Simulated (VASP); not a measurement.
# NaCuI2 (CuAu-ordered zincblende type (invented)) (P-4m2) in VASP: relaxation of the atoms with PBEsol

Aim: the relaxation of the atoms of NaCuI2 (CuAu-ordered zincblende type (invented)) with PBEsol.

Program: VASP 6.6.1. These are calculated values, not measurements. Logs are shortened: lines on timing, memory, paths and dates and some standing lists are left out, and cuts for length are marked.

## 1. The cell of the first run

It takes space group P-4m2 (No. 115, tetragonal). The conventional cell has a = 4.386 Å, b = 4.386 Å, c = 6.926 Å, α = 90.00°, β = 90.00°, γ = 90.00°. Within 4.0 Å of Na (site symmetry -4m2) lie 4 I at 3.02 Å. Cu (site symmetry -4m2) has 4 I at 2.60 Å within 3.4 Å. I (site symmetry 2mm) has 2 Cu at 2.60 Å and 2 Na at 3.02 Å within 3.4 Å.

## 2. Relaxation of the atoms, PBEsol (strain zz of -0.005)

Contents of INCAR:

```
SYSTEM = NaCuI2
PREC = Accurate
ENCUT = 520
EDIFF = 1E-6
ISMEAR = 0
SIGMA = 0.01
LREAL = .False.
LASPH = .True.
NELM = 60
ALGO = Normal
ISIF = 2
LWAVE = .False.
LCHARG = .False.
GGA = PS
IBRION = 2
NSW = 50
EDIFFG = -0.002
```

Contents of KPOINTS:

```
regular mesh
0
Gamma
  6 6 4
  0 0 0
```

Contents of POSCAR:

```
NaCuI2
1.0
    4.3857668084      0.0000000000      0.0000000000
    0.0000000000      4.3857668084      0.0000000000
    0.0000000000      0.0000000000      6.9263826414
Na Cu I
1 1 2
Direct
    0.0000000000      0.0000000000      0.0000000000
    0.5000000000      0.5000000000      0.5000000000
    0.0000000000      0.5000000000      0.2991321932
    0.5000000000      0.0000000000      0.7008678068
```

Potentials or basis: VASP PAW PBE potentials, release 64 (Na_pv, Cu, I).

Command:

```
$ cat potpaw_PBE.64/Na_pv/POTCAR potpaw_PBE.64/Cu/POTCAR potpaw_PBE.64/I/POTCAR > POTCAR
$ mpirun -np 1 vasp_std > vasp.out
```

OUTCAR:

```text
SYSTEM = NaCuI2
   PREC = Accurate
   ENCUT = 520
   EDIFF = 1E-6
   ISMEAR = 0
   LREAL = .False.
   LASPH = .True.
   NELM = 60
   ISIF = 2
   GGA = PS
   IBRION = 2
   NSW = 50
   EDIFFG = -0.002

 ion  position               nearest neighbor table
   1  0.000  0.000  0.000-   3 3.02   4 3.02   3 3.02   4 3.02
   2  0.500  0.500  0.500-   3 2.60   4 2.60   4 2.60   3 2.60
   3  0.000  0.500  0.299-   2 2.60   2 2.60   1 3.02   1 3.02
   4  0.500  0.000  0.701-   2 2.60   2 2.60   1 3.02   1 3.02

  LATTYP: Found a simple tetragonal cell.
 ALAT       =     4.3857668084
 C/A-ratio  =     1.5792865750

  Lattice vectors:

 A1 = (   4.3857668084,   0.0000000000,   0.0000000000)
 A2 = (   0.0000000000,   4.3857668084,   0.0000000000)
 A3 = (   0.0000000000,   0.0000000000,   6.9263826414)

Analysis of symmetry for initial positions (statically):
=====================================================================
 Subroutine PRICEL returns:
 Original cell was already a primitive cell.

 Routine SETGRP: Setting up the symmetry group for a
 simple tetragonal supercell.

 Subroutine GETGRP returns: Found  8 space group operations
 (whereof  8 operations were pure point group operations)
 out of a pool of 16 trial point group operations.

The static configuration has the point symmetry D_2d.

Analysis of symmetry for dynamics (positions and initial velocities):
=====================================================================
 Subroutine PRICEL returns:
 Original cell was already a primitive cell.

 Routine SETGRP: Setting up the symmetry group for a
 simple tetragonal supercell.

 Subroutine GETGRP returns: Found  8 space group operations
 (whereof  8 operations were pure point group operations)
 out of a pool of 16 trial point group operations.

The dynamic configuration has the point symmetry D_2d.

 Subroutine INISYM returns: Found  8 space group operations
 (whereof  8 operations are pure point group operations),
 and found     1 'primitive' translations

----------------------------------------------------------------------------------------

                                     Primitive cell

  volume of cell :     133.2286

  direct lattice vectors                    reciprocal lattice vectors
     4.385766808  0.000000000  0.000000000     0.228010299  0.000000000  0.000000000
     0.000000000  4.385766808  0.000000000     0.000000000  0.228010299  0.000000000
     0.000000000  0.000000000  6.926382641     0.000000000  0.000000000  0.144375506

  length of vectors
     4.385766808  4.385766808  6.926382641     0.228010299  0.228010299  0.144375506

  position of ions in fractional coordinates (direct lattice)
     0.000000000  0.000000000  0.000000000
     0.500000000  0.500000000  0.500000000
     0.000000000  0.500000000  0.299132193
     0.500000000  0.000000000  0.700867807

  ion indices of the primitive-cell ions
   primitive index   ion index
                 1           1
                 2           2
                 3           3
                 4           4

----------------------------------------------------------------------------------------

 KPOINTS: regular mesh

Automatic generation of k-mesh.
 Grid dimensions read from file:
 generate k-points for:    6    6    4

 Generating k-lattice:

  Cartesian coordinates                     Fractional coordinates (reciprocal lattice)
     0.038001716  0.000000000  0.000000000     0.166666667  0.000000000  0.000000000
     0.000000000  0.038001716  0.000000000     0.000000000  0.166666667  0.000000000
     0.000000000  0.000000000  0.036093877     0.000000000  0.000000000  0.250000000

  Length of vectors
     0.038001716  0.038001716  0.036093877

  Shift w.r.t. Gamma in fractional coordinates (k-lattice)
     0.000000000  0.000000000  0.000000000

 Subroutine IBZKPT returns following result:
 ===========================================

 Found     30 irreducible k-points:

 Following reciprocal coordinates:
            Coordinates               Weight
  0.000000  0.000000  0.000000      1.000000
  0.166667  0.000000  0.000000      4.000000
  0.333333  0.000000  0.000000      4.000000
  0.500000  0.000000  0.000000      2.000000
  0.166667  0.166667  0.000000      4.000000
  0.333333  0.166667  0.000000      8.000000
[... 16 lines left out ...]
  0.333333  0.000000  0.500000      4.000000
  0.500000  0.000000  0.500000      2.000000
 [... further k-points ...]
   k-points           NKPTS =     30   k-points in BZ     NKDIM =     30   number of bands    NBANDS=     20
   number of dos      NEDOS =    301   number of ions     NIONS =      4
   total plane-waves  NPLWV =  69984
   dimension x,y,z NGX =    36 NGY =   36 NGZ =   54
   dimension x,y,z NGXF=    72 NGYF=   72 NGZF=  108
   ions per type =               1   1   2
   NGX,Y,Z   is equivalent  to a cutoff of  13.65, 13.65, 12.96 a.u.
   NGXF,Y,Z  is equivalent  to a cutoff of  27.29, 27.29, 25.92 a.u.
 SYSTEM =  NaCuI2
   PREC   = accura    normal or accurate (medium, high low for compatibility)
   ISTART =      0    job   : 0-new  1-cont  2-samecut
   ICHARG =      2    charge: 1-file 2-atom 10-const
   ISPIN  =      1    spin polarized calculation?
   LNONCOLLINEAR =      F non collinear calculations
   LSORBIT =      F    spin-orbit coupling
   LASPH  =      T    aspherical Exc in radial PAW
   ENCUT  =  520.0 eV  38.22 Ry    6.18 a.u.   8.15  8.15 12.88*2*pi/ulx,y,z
   NELM   =     60;   NELMIN=  2; NELMDL= -5     # of ELM steps
   EDIFF  = 0.1E-05   stopping-criterion for ELM
   LREAL  =      F    real-space projection
   EDIFFG = -.2E-02   stopping-criterion for IOM
   NSW    =     50    number of steps for IOM
   IBRION =      2    ionic relax: 0-MD 1-quasi-New 2-CG
   NFREE  =      1    steps in history (QN), initial steepest desc. (CG)
   ISIF   =      2    stress and relaxation
   ISYM   =      2    0-nonsym 1-usesym 2-fastsym
   POTIM  = 0.5000    time-step for ionic-motion
   TEBEG  =    0.0;   TEEND  =   0.0 temperature during run
   PSTRESS=    0.0 pullay stress
   NELECT =      32.0000    total number of electrons
   NUPDOWN=      -1.0000    fix difference up-down
   EMIN   =  10.00;   EMAX   =-10.00  energy-range for DOS
   EFERMI =   0.00;   METHOD = LEGACY
   ISMEAR =     0;   SIGMA  =   0.01  broadening in eV -4-tet -1-fermi 0-gaus
   EFERMI_NEDOS =   21; number of points for ismear=-14 and -15
   IALGO  =     38    algorithm
   IMIX   =      4    mixing-type and parameters
     AMIX     =   0.40;   BMIX     =  1.00
     AMIX_MAG =   1.60;   BMIX_MAG =  1.00
  volume/ion in A,a.u.               =      33.31       224.77
  Fermi-wavevector in a.u.,A,eV,Ry     =   1.017636  1.923053 14.089952  1.035582
  Thomas-Fermi vector in A             =   2.151048
   LORBIT       =      0    0 simple, 1 ext, 2 COOP (PROOUT), +10 PAW based schemes
   GGA     = PS    functional components
   LHFCALC =     F    Hartree Fock is set to
   AEXX    =    0.0000 exact exchange contribution
   IVDW    =     0    specifies the selected vdW correction
   LEPSILON=     F    determine dielectric tensor
   LRPA    =     F    only Hartree local field effects (RPA)
 conjugate gradient relaxation of ions
 non-spin polarized calculation
 Gauss-broadening in eV      SIGMA  =   0.01
  energy-cutoff  :      520.00
  volume of cell :      133.23
 maximum number of plane-waves:      3608
 NGX is ok and might be reduce to    36
   NGX = 17   NGY = 17   NGZ = 25

--------------------------------------- Ionic step        1  -------------------------------------------

 number of electron      32.0000006 magnetization

 Free energy of the ion-electron system (eV)
  ---------------------------------------------------
  ext. energy  EPLUGINS =         0.00000000
  ---------------------------------------------------
  free energy    TOTEN  =       -11.66594519 eV

  energy without entropy =      -11.66594519  energy(sigma->0) =      -11.66594519

------------------------ aborting loop because EDIFF is reached ----------------------------------------

  FORCE on cell =-STRESS in cart. coord.  units (eV):
  Direction    XX          YY          ZZ          XY          YZ          ZX
  --------------------------------------------------------------------------------------
  -------------------------------------------------------------------------------------
  Total        0.1444175      0.1444175      0.2101461      0.0000000      0.0000000      0.0000000
  in kB        1.7367317      1.7367317      2.5271699      0.0000000      0.0000000      0.0000000
  external PRESSURE =       2.0002111 kB  Pullay stress =       0.0000000 kB
[... 61 lines left out ...]
  energy  without entropy=      -11.6659677133  energy(sigma->0) =      -11.66596771

--------------------------------------- Ionic step        3  -------------------------------------------

 number of electron      32.0000006 magnetization

 Free energy of the ion-electron system (eV)
  ---------------------------------------------------
  ext. energy  EPLUGINS =         0.00000000
  ---------------------------------------------------
  free energy    TOTEN  =       -11.66599221 eV

  energy without entropy =      -11.66599221  energy(sigma->0) =      -11.66599221

 E-fermi :   2.4801     XC(G=0):  -7.9607

 val. band max:        2.3542927837   @ k =   0.0000   0.0000   0.0000
 cond. band min:       4.0345425593   @ k =   0.0000   0.0000   0.0000
 fundamental gap:      1.6802497757
 Fermi energy:         2.4800837762

 k-point     1 :       0.0000    0.0000    0.0000
  band No.  band energies     occupation
      1     -21.3107      2.00000
      2     -21.3107      2.00000
      3     -21.2850      2.00000
      4     -10.6310      2.00000
      5     -10.0754      2.00000
      6      -1.8299      2.00000
[... 12 lines left out ...]
     19       6.3518      0.00000
[... 513 lines left out ...]
      4     -10.2331      2.00000
      5     -10.1721      2.00000
      6      -2.3263      2.00000
[... 12 lines left out ...]
     19       7.5313      0.00000
     20       8.1988      0.00000

 [... further k-points ...]

------------------------ aborting loop because EDIFF is reached ----------------------------------------

  FORCE on cell =-STRESS in cart. coord.  units (eV):
  Direction    XX          YY          ZZ          XY          YZ          ZX
  --------------------------------------------------------------------------------------
  -------------------------------------------------------------------------------------
  Total        0.1063169      0.1063169      0.1704230      0.0000000      0.0000000     -0.0000000
  in kB        1.2785432      1.2785432      2.0494689      0.0000000      0.0000000     -0.0000000
  external PRESSURE =       1.5355184 kB  Pullay stress =       0.0000000 kB
[... 19 lines left out ...]
  FREE ENERGIE OF THE ION-ELECTRON SYSTEM (eV)
  ---------------------------------------------------
  free  energy   TOTEN  =       -11.6659922087 eV

  energy  without entropy=      -11.6659922087  energy(sigma->0) =      -11.66599221

 reached required accuracy - stopping structural energy minimisation
```

It took 2.7 min on 1 thread of Intel Xeon Platinum 8375C at 2.90GHz (Ice Lake), shared host; peak memory 0.3 GiB.

What came out:

- Free energy: -11.6660 eV
- Energy gained by relaxing: 0.0 meV/atom
- Ionic steps: 3
- Pressure after relaxing: 0.2 GPa
- Band gap on the k mesh: 1.68 eV

Stress tensor (GPa, compression positive):
```
0.13 0.00 0.00
0.00 0.13 0.00
0.00 0.00 0.20
```

Final structure:
```cif
data_structure
_symmetry_space_group_name_H-M 'P 1'
_symmetry_Int_Tables_number 1
_cell_length_a 4.3858
_cell_length_b 4.3858
_cell_length_c 6.9264
_cell_angle_alpha 90.000
_cell_angle_beta 90.000
_cell_angle_gamma 90.000
_cell_volume 133.23
loop_
_atom_site_label
_atom_site_type_symbol
_atom_site_fract_x
_atom_site_fract_y
_atom_site_fract_z
_atom_site_occupancy
Na1 Na 0.00000 0.00000 0.00000 1
Cu1 Cu 0.50000 0.50000 0.50000 1
I1 I 0.00000 0.50000 0.29869 1
I2 I 0.50000 0.00000 0.70131 1
```

Caveat: the cell differs from its parent crystal (strain zz of -0.005); the PAW data sets were made with another functional, which shifts forces and pressure a little; spin-orbit coupling is left out, which moves the levels of the heavy elements.
